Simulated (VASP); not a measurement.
A convergence study with VASP on I (space group Cmce): one setting is varied, all else stays as given below, so the limit is that of these other settings.

```yaml
crystal:
  lattice:
    - [2.39500, -3.63500, 0.00000]
    - [2.39500, 3.63500, 0.00000]
    - [0.00000, 0.00000, 9.79000]
  atoms:
    - { symbol: I, position: [0.84600, 0.84600, 0.88300] }
    - { symbol: I, position: [0.65400, 0.65400, 0.38300] }
    - { symbol: I, position: [0.34600, 0.34600, 0.61700] }
    - { symbol: I, position: [0.15400, 0.15400, 0.11700] }
```

These are PBE GGA, VASP's PBE PAW potentials (set 64) (plane waves; VASP 6.6.1) values and carry that method's errors. The tightest run used: 550 eV cut-off, 14×14×7 Γ-centred mesh, tetrahedra with Blöchl corrections, potentials I.

Gaps are read on the run's mesh, which can miss a band edge.

### Question
The settings run are 3×3×2 mesh; 4×4×2 mesh; 5×5×2 mesh; 6×6×3 mesh; 7×7×4 mesh; 8×8×4 mesh; 9×9×4 mesh; 10×10×5 mesh; 11×11×6 mesh; 12×12×6 mesh; 13×13×6 mesh; 14×14×7 mesh. From which on does the stress (every component) stay within 0.2 GPa of the tightest run?

### Answer
From 4×4×2 mesh on: it is off by 0.05 there and by no more than 0.2 in any finer run, while 3×3×2 mesh is off by 0.22.
```tsv
setting	E (eV/atom)	pressure (GPa)	largest force (eV/Å)	gap on the mesh (eV)	irreducible k-points	difference judged (GPa)
3×3×2 mesh	-1.4882	1.00	0.472	1.276	8	0.22
4×4×2 mesh	-1.4845	1.04	0.450	1.181	14	0.05
5×5×2 mesh	-1.4852	1.03	0.458	1.247	18	0.03
6×6×3 mesh	-1.4863	1.01	0.462	1.229	26	0.00
7×7×4 mesh	-1.4863	1.01	0.463	1.236	48	0.00
8×8×4 mesh	-1.4863	1.01	0.463	1.175	63	0.00
9×9×4 mesh	-1.4863	1.01	0.463	1.213	75	0.00
10×10×5 mesh	-1.4863	1.01	0.463	1.210	93	0.00
11×11×6 mesh	-1.4863	1.02	0.463	1.197	144	0.00
12×12×6 mesh	-1.4863	1.02	0.463	1.172	172	0.00
13×13×6 mesh	-1.4863	1.02	0.463	1.190	196	0.00
14×14×7 mesh	-1.4863	1.02	0.463	1.192	228	0.00
```

The structure was generated: I was put into an ordered model structure (Cmce), which need not be its known phase. The cell was not relaxed at this level.
